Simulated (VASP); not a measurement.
## KH (zincblende), r²SCAN relaxation of cell and atoms: the unnamed code's output and VASP's

Start cell

```
K H
1.0
     0.00000    3.10423    3.10423
     3.10423    0.00000    3.10423
     3.10423    3.10423    0.00000
K H
1 1
Cartesian
  0.0000 0.0000 0.0000
  1.5521 1.5521 1.5521
```

The unnamed code printed

```
basis re-selected at this cell: Δ(F+E_penalty+E_count) = -1.655e-10 eV, ΔP = +0.000 GPa vs the last step (what re-selecting the basis moved, of the pressure what is left beyond the Pulay correction that the steps carried, after the strain that the cell walked since its last selection, with what the two solves' SCF thresholds leave and, on support functions, any second-order correction that the steps lacked; it is no measure of the basis error at this ecutwfc). This SCF's stress stands 3.93e-2 GPa from its target on what of the cell is left free (relax.cell.stress_tol is 5.00e-2 GPa) and its largest allowed force component is 4.60e-17 eV/Å (relax.f_tol is 5.00e-3 eV/Å): within both
SCF converged after 3 iterations
Free energy (F): -1558.821441 eV
Harris-Foulkes:  -1558.821441 eV  (|F-HF|=2.50e-12)
Internal energy: -1558.821441 eV  (E = F + TS)
E sigma→0 (E₀):  -1558.821441 eV
Fermi energy:    1.983446 eV
--- Per-component energies (eV) ---
  E_band       = -139.624280
  E_kinetic    = 266.878636
  E_local      = -703.408378  (includes V_loc(G=0)·N_el)
  E_nonlocal   = 13.948529
  E_hartree    = 247.715104
  E_xc         = -142.685016
  E_vxc        = -198.458869  (∫ρ·V_xc dr)
  E_paw        = -788.342224  (= ΣΔE_a)
  E_vpaw       = -25.749480  (= ΣTr[D̂ρ^β])
  E_aug_tail   = -0.000414  (compensation charges beyond the density's cutoff)
  E_vtau       = 11.735498  (kinetic-family band-sum trace: ∫τ·v_τ [+ j·A + Jᵃ·Aᵃ] dr)
  E_ewald      = -452.731494
  E_core_change = -0.196185  (= ΣΔE_core)
  E_smearing   = -0.000000  (= −TS)
  E_closure    = 0.000000  (closes the sum)
  Σ components = -1558.821441   (vs F -1558.821441, Δ=0.00e0)
--- Forces (eV/Å), atoms counted from 1 ---
  atom   1  K     -0.00000000     0.00000000     0.00000000
  atom   2  H     -0.00000000     0.00000000    -0.00000000
  max |Σ_I F_I| component: 9.31e-17 eV/Å
--- Stress (GPa, compression-positive) ---
       -0.039339      -0.000000       0.000000
       -0.000000      -0.039339      -0.000000
        0.000000      -0.000000      -0.039339
  P = ⅓ Tr σ = -0.0393 GPa (-0.393 kbar)
--- Relaxed structure (1 steps of the walk, 1 accepted, 1 SCFs on fresh bases) ---
  F+E_penalty+E_count = -1558.82144135 eV   max|allowed force component| = 4.599e-17 eV/Å   (the final SCF, on the basis selected at the relaxed cell)
  cell:  # Å, volume = 59.8262 Å³
    - [0.0, 3.1042287845, 3.1042287845]
    - [3.1042287845, 0.0, 3.1042287845]
    - [3.1042287845, 3.1042287845, 0.0]
  atoms:
    - { symbol: K, position: [0.0, 0.0, 0.0] }
    - { symbol: H, position: [0.24999999999999997, 0.24999999999999997, 0.24999999999999997] }
```

The two codes use different PAW datasets and cutoffs. VASP's cell holds 10 valence electrons and the unnamed code's 10.

What does VASP give for the same cell and level of theory?

relaxed cell vector lengths 4.389, 4.389, 4.389 Å; relaxed cell volume 59.78 Å³.

From OUTCAR

```
k-points           NKPTS =     16   k-points in BZ     NKDIM =     16   number of bands    NBANDS=     12

   NELECT =      10.0000    total number of electrons

   dimension x,y,z NGX =    36 NGY =   36 NGZ =   36
   dimension x,y,z NGXF=    72 NGYF=   72 NGZF=   72

  energy-cutoff  :      600.00
  volume of cell :       59.78
      direct lattice vectors                 reciprocal lattice vectors
     0.000000000  3.103473559  3.103473559    -0.161109799  0.161109799  0.161109799
     3.103473559 -0.000000000  3.103473559     0.161109799 -0.161109799  0.161109799
     3.103473559  3.103473559 -0.000000000     0.161109799  0.161109799 -0.161109799

 k-points in reciprocal lattice and weights: KPOINTS created by Atomic Simulation Env
   0.00000000  0.00000000  0.00000000       0.005
   0.16666667  0.00000000  0.00000000       0.037
   0.33333333  0.00000000  0.00000000       0.037
   0.50000000  0.00000000  0.00000000       0.019
   0.16666667  0.16666667  0.00000000       0.028
   0.33333333  0.16666667  0.00000000       0.111
   0.50000000  0.16666667  0.00000000       0.111
  -0.33333333  0.16666667  0.00000000       0.111
   ...

 E-fermi :  -1.9175

 k-point     1 :       0.0000    0.0000    0.0000
  band No.  band energies     occupation
      1     -32.7348      2.00000
      2     -15.3976      2.00000
      3     -15.3976      2.00000
      4     -15.3976      2.00000
      5      -3.8287      2.00000
      6       3.6781      0.00000
      7       5.2366      0.00000
      8       5.2366      0.00000
      9       5.2366      0.00000
     10       7.0361      0.00000
     11       7.0361      0.00000
     12      10.9428      0.00000

 k-point     2 :       0.1667    0.0000    0.0000
  band No.  band energies     occupation
      1     -32.7322      2.00000
      2     -15.4358      2.00000
      3     -15.4023      2.00000
      4     -15.4023      2.00000
      5      -3.5716      2.00000
      6       2.7795      0.00000
      7       5.3691      0.00000
      8       5.3691      0.00000
      9       6.2116      0.00000
     10       6.7943      0.00000
     11       6.7943      0.00000
     12       9.6211      0.00000

 k-point     3 :       0.3333    0.0000    0.0000
  band No.  band energies     occupation
      1     -32.7270      2.00000
      2     -15.5104      2.00000
      3     -15.4117      2.00000
      4     -15.4117      2.00000
      5      -3.0058      2.00000
      6       1.8991      0.00000
      7       5.2870      0.00000
      8       5.2870      0.00000
      9       6.4473      0.00000
     10       7.1710      0.00000
     11       7.1710      0.00000
     12       8.8517      0.00000

 k-point     4 :       0.5000    0.0000    0.0000
  band No.  band energies     occupation
      1     -32.7244      2.00000
      2     -15.5469      2.00000
      3     -15.4164      2.00000
      4     -15.4164      2.00000
      5      -2.6894      2.00000
      6       1.5985      0.00000
      7       5.1335      0.00000
      8       5.1335      0.00000
      9       6.1885      0.00000
     10       7.9350      0.00000
     11       7.9350      0.00000
     12       8.1673      0.00000

 k-point     5 :       0.1667    0.1667    0.0000
  band No.  band energies     occupation
      1     -32.7314      2.00000
      2     -15.4359      2.00000
      3     -15.4101      2.00000
      4     -15.4101      2.00000
      5      -3.4867      2.00000
      6       2.6358      0.00000
      7       5.3831      0.00000
      8       5.3831      0.00000
      9       5.8483      0.00000
     10       6.8140      0.00000
     11       7.2456      0.00000
     12      10.4179      0.00000

 k-point     6 :       0.3333    0.1667    0.0000
  band No.  band energies     occupation
      1     -32.7270      2.00000
      2     -15.4902      2.00000
      3     -15.4222      2.00000
      4     -15.4210      2.00000
      5      -3.0236      2.00000
      6       2.0439      0.00000
      7       4.6655      0.00000
      8       5.4759      0.00000
      9       6.1551      0.00000
     10       7.5367      0.00000
     11       7.7241      0.00000
     12       9.0830      0.00000

 k-point     7 :       0.5000    0.1667    0.0000
  band No.  band energies     occupation
      1     -32.7236      2.00000
      2     -15.5320      2.00000
      3     -15.4384      2.00000
      4     -15.4241      2.00000
      5      -2.6156      2.00000
      6       1.8189      0.00000
      7       4.0108      0.00000
      8       5.3701      0.00000
      9       6.7952      0.00000
     10       7.7873      0.00000
     11       7.9650      0.00000
     12       8.2862      0.00000

 ...

  Total       -0.0072228     -0.0072228     -0.0072228      0.0000000     -0.0000000      0.0000000
  in kB       -0.1935718     -0.1935718     -0.1935718      0.0000000     -0.0000000      0.0000000
  external PRESSURE =      -0.1935718 kB  Pullay stress =       0.0000000 kB

 POSITION                                       TOTAL-FORCE (eV/Angst)
 -----------------------------------------------------------------------------------
      6.20695      6.20695      6.20695        -0.000000     -0.000000     -0.000000
      1.55174      1.55174      1.55174         0.000000      0.000000      0.000000
 -----------------------------------------------------------------------------------
    total drift:                               -0.000000     -0.000000     -0.000000

  FREE ENERGIE OF THE ION-ELECTRON SYSTEM (eV)
  ---------------------------------------------------
  free  energy   TOTEN  =        -9.8667553625 eV

  energy  without entropy=       -9.8667553625  energy(sigma->0) =       -9.86675536
```

The r2SCAN relaxation behind this (2 atoms in its input) took 41 s (wall time) on one MPI rank of Intel Xeon 6975P-C. The command was `mpirun -np 1 vasp_std`. The host was shared with other jobs.
